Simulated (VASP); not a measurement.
F on one of the two inequivalent O sites in a 90-atom supercell of La2O3 (space group P-3m1). These are PBE GGA, VASP's PBE PAW potentials (set 64) (plane waves; VASP) values and carry that method's errors. Settings: PREC = Normal, LREAL = Auto, EDIFF = 1E-5, 400 eV cut-off, 1×1×1 Γ-centred mesh, Gaussian smearing of 0.050 eV, potentials La O F.

The supercell is sampled at Γ alone, which is coarse: total energies, pressure and levels can be off, energies of defects by several tenths of an eV. The neutral defect ran with spin polarisation, the +1 state and the host without.

The cell is small, and no image-charge or alignment corrections are applied, so charged states are rough. Cells without a magnetic element ran without spin where the electron count is even or the host is a metal, so triplet states are missed.

| charge q | E(defect, q) − E(host) (eV) |
|---|---|
| +1 | -5.836 |
| 0 | 3.769 |

In the host supercell the valence-band maximum lies at 5.787 eV and the gap is 3.92 eV.

Q: With the elements' solids or diatomic molecules as reservoirs (μ(F) = -1.808 eV, μ(O) = -4.944 eV), what is the formation energy of the neutral defect?

A: E_f = 3.769 − (-1.808) + (-4.944) = 0.63 eV. (PBE overbinds O₂, which shifts this value.)

Q: Which of these charge states are stable as the Fermi level moves from the valence to the conduction band, and where are the transition levels above the valence-band maximum?

A: With E_f(q) = E(q) − E(host) + q(E_VBM + E_F) + const, the lowest state runs +1 → 0, with ε(+1/0) = 3.82 eV. This is so close to the conduction band (gap 3.92 eV) that, within the errors of the cell and the Γ-only sampling, the defect can't be told from a shallow donor. Negative states are not part of this set.

Runs of the series that failed, ran out of time, didn't relax or are held back are left out.

The total moment of the neutral defect's cell is imposed (NUPDOWN = 1, one unpaired electron).
